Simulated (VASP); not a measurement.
Output of a VASP run:

OSZICAR:
```
       N       E                     dE             d eps       ncg     rms          rms(c)
DAV:   1    -0.335688415708E+04   -0.33569E+04   -0.29393E+04   496   0.264E+03
DAV:   2    -0.403059347260E+04   -0.67371E+03   -0.64869E+03   400   0.747E+02
DAV:   3    -0.414914546995E+04   -0.11855E+03   -0.11400E+03   456   0.175E+02
DAV:   4    -0.415567777410E+04   -0.65323E+01   -0.64600E+01   456   0.463E+01
DAV:   5    -0.410039981356E+02    0.41147E+04   -0.22617E+01   432   0.398E+01    0.885E+00
DAV:   6    -0.402973353163E+02    0.70666E+00   -0.30119E+00   440   0.924E+00    0.601E+00
DAV:   7    -0.403947464311E+02   -0.97411E-01   -0.99515E-01   520   0.318E+00    0.409E+00
DAV:   8    -0.403795888663E+02    0.15158E-01   -0.44617E-02   440   0.136E+00    0.235E+00
DAV:   9    -0.403621559049E+02    0.17433E-01   -0.24991E-02   480   0.804E-01    0.124E+00
DAV:  10    -0.403609695409E+02    0.11864E-02   -0.11884E-02   448   0.369E-01    0.602E-01
DAV:  11    -0.403604552174E+02    0.51432E-03   -0.89015E-04   480   0.138E-01    0.321E-01
DAV:  12    -0.403601187483E+02    0.33647E-03   -0.32636E-04   464   0.849E-02    0.181E-01
DAV:  13    -0.403600733425E+02    0.45406E-04   -0.22127E-04   424   0.528E-02    0.102E-01
DAV:  14    -0.403600779972E+02   -0.46547E-05   -0.38538E-05   408   0.306E-02    0.578E-02
DAV:  15    -0.403600817348E+02   -0.37377E-05   -0.86355E-06   368   0.192E-02    0.327E-02
DAV:  16    -0.403600856857E+02   -0.39508E-05   -0.49670E-06   360   0.112E-02    0.187E-02
DAV:  17    -0.403600883713E+02   -0.26857E-05   -0.17529E-06   264   0.742E-03    0.113E-02
DAV:  18    -0.403600898408E+02   -0.14695E-05   -0.79669E-07   288   0.630E-03    0.715E-03
DAV:  19    -0.403600906040E+02   -0.76320E-06   -0.41846E-07   256   0.549E-03
   1 F= -.40360091E+02 E0= -.40360091E+02  d E =-.372409E-12
```

OUTCAR:
```
------------------------ aborting loop because EDIFF is reached ----------------------------------------
  FORCE on cell =-STRESS in cart. coord.  units (eV):
  Direction    XX          YY          ZZ          XY          YZ          ZX
  --------------------------------------------------------------------------------------
  Total       -2.7513096     -0.8685978     -4.4094086      0.0000000      0.0000000      0.0000000
  in kB      -21.3458407     -6.7389550    -34.2100850      0.0000000      0.0000000      0.0000000
  external PRESSURE =     -20.7649603 kB  Pullay stress =       0.0000000 kB
  volume of cell :      206.51
      direct lattice vectors                 reciprocal lattice vectors
    11.398982000  0.000000000  0.000000000     0.087727132  0.000000000  0.000000000
     0.000000000  3.835287000  0.000000000     0.000000000  0.260736680  0.000000000
     0.000000000  0.000000000  4.723597000     0.000000000  0.000000000  0.211703073
  FREE ENERGIE OF THE ION-ELECTRON SYSTEM (eV)
  ---------------------------------------------------
  free  energy   TOTEN  =       -40.3600906040 eV

  energy  without entropy=      -40.3600906040  energy(sigma->0) =      -40.36009060

  exchange ACFDT corr.  =         0.00000000  see jH, gK, PRB 81, 115126
```
(Selected blocks of OUTCAR.)

### POSCAR
```
GeSe
1
   11.3989820000     0.0000000000     0.0000000000
    0.0000000000     3.8352870000     0.0000000000
    0.0000000000     0.0000000000     4.7235970000
Ge Se
4 4
Direct
  0.1291000000   0.2500000000   0.1190000000
  0.8709000000   0.7500000000   0.8810000000
  0.3709000000   0.7500000000   0.6190000000
  0.6291000000   0.2500000000   0.3810000000
  0.8492800000   0.2500000000   0.5154700000
  0.1507200000   0.7500000000   0.4845300000
  0.6507200000   0.7500000000   0.0154700000
  0.3492800000   0.2500000000   0.9845300000
```

Question: Reconstruct the remaining input files.

Answer: This is not unique; one that fits is the input of the run itself, HSE06 screened hybrid, plane waves, VASP's PBE PAW potentials (set 64).

File KPOINTS:
```
Automatic mesh
0
Gamma
1 3 3
0 0 0
```

**INCAR**
```
# general
SYSTEM    =  GeSe
PREC      =  Accurate
ENCUT     =  300
LREAL     =  .FALSE.
LASPH     =  .TRUE.
ISYM      =  3

# electronic loop
EDIFF     =  1E-6
NELM      =  100
ALGO      =  Normal
LMAXMIX   =  4

# smearing
ISMEAR    =  0
SIGMA     =  0.01

# functional
GGA       =  PE
LHFCALC   =  .TRUE.
AEXX      =  0.25
HFSCREEN  =  0.2
PRECFOCK  =  Fast

# ions
ISIF      =  2

# output
LWAVE     =  .FALSE.
LCHARG    =  .FALSE.
```

POTCAR, in this order: Ge_d Se (PBE.64 set). Program: vasp_std.

At this cut-off the stress carries a Pulay error, which pulls relaxed volumes low.

The structure comes from a computed database's GeSe entry; how it stands against other phases isn't given here. The cell was not relaxed at this level. The k-mesh is coarse (spacing up to 0.55 per Å, 2π included), so the numbers may not be converged in it.
